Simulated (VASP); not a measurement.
Given:

```
MoP
1.0
    3.22631     0.00000     0.00000
   -1.61315     2.79406     0.00000
    0.00000     0.00000     3.17930
Mo P
1 1
Cartesian
  0.00000   0.00000   3.17930
  0.00000   1.86271   1.58965
```

These are r2SCAN+rVV10, VASP's PBE PAW potentials (set 64) (plane waves; VASP) values and carry that method's errors. Numerical set-up: 400 eV cut-off, 15×15×13 Γ-centred mesh, tetrahedra with Blöchl corrections, potentials Mo_sv P.

Question: Give the energies of bands 6 to 12 at the high-symmetry points, in eV from the Fermi level.

Answer: 
```
band      Γ      M      K      A      L      H
----  -----  -----  -----  -----  -----  -----
6     -4.27  -7.59  -6.88  -8.27  -6.48  -7.22
7     -3.51  -4.15  -5.47  -2.94  -5.52  -6.03
8     -3.51  -3.83  -3.98  -2.94  -4.73  -3.44
9     -0.74  -1.42  -1.56  -1.73  -1.10  -1.35
10     0.29  -0.44  -0.08  -1.73   1.55   1.80
11     0.29   1.86   0.79   1.61   2.14   3.56
12     4.38   2.58   0.98   3.10   3.85   4.47
```

It has no gap at this level: it comes out as a metal or semimetal.

The structure comes from a measured MoP entry (P-6m2) of the Crystallography Open Database, whose conditions weren't checked. It was relaxed first. The electron count is odd and the run is not spin-polarised, which forces a metal.
